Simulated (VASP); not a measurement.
Input:

```xyz
18
Lattice="3.0092 0.0000 0.0000 0.0000 6.3780 0.0000 0.0000 0.0000 24.5336" Properties=species:S:1:pos:R:3 pbc="T T T"
H      3.0092     3.1890     7.7715
H      0.0000     6.3780    11.0397
H      1.5046     5.1843     8.9573
H      1.5046     1.1938     8.9573
H      3.0092     3.1890    10.3057
H      3.0092     3.1890    14.2279
H      1.5046     1.9190    12.2668
H      1.5046     4.4591    12.2668
H      3.0092     6.3780    13.4939
H      1.5046     5.1843    15.5763
H      1.5046     1.1938    15.5763
H      0.0000     3.1890    16.7621
Mg     3.0092     6.3780     9.1835
Mg     1.5046     3.1890     8.8889
Mg     3.0092     3.1890    12.2668
Mg     1.5046     6.3780    12.2668
Mg     0.0000     6.3780    15.3502
Mg     1.5046     3.1890    15.6447
```

Calculation: PBE GGA, VASP's PBE PAW potentials (set 64) (plane waves; VASP). Run with PREC = Normal, LREAL = Auto, 400 eV cut-off, 7×3×1 Γ-centred mesh, Gaussian smearing of 0.050 eV, potentials H Mg.

Problem. Predict the energy per atom (σ→0).

Solution. 
```json
{
  "energy per atom (σ→0)": "-2.873 eV/atom"
}
```

The cell is a thin slab with vacuum, built from MgH2 (rutile): (110) face.
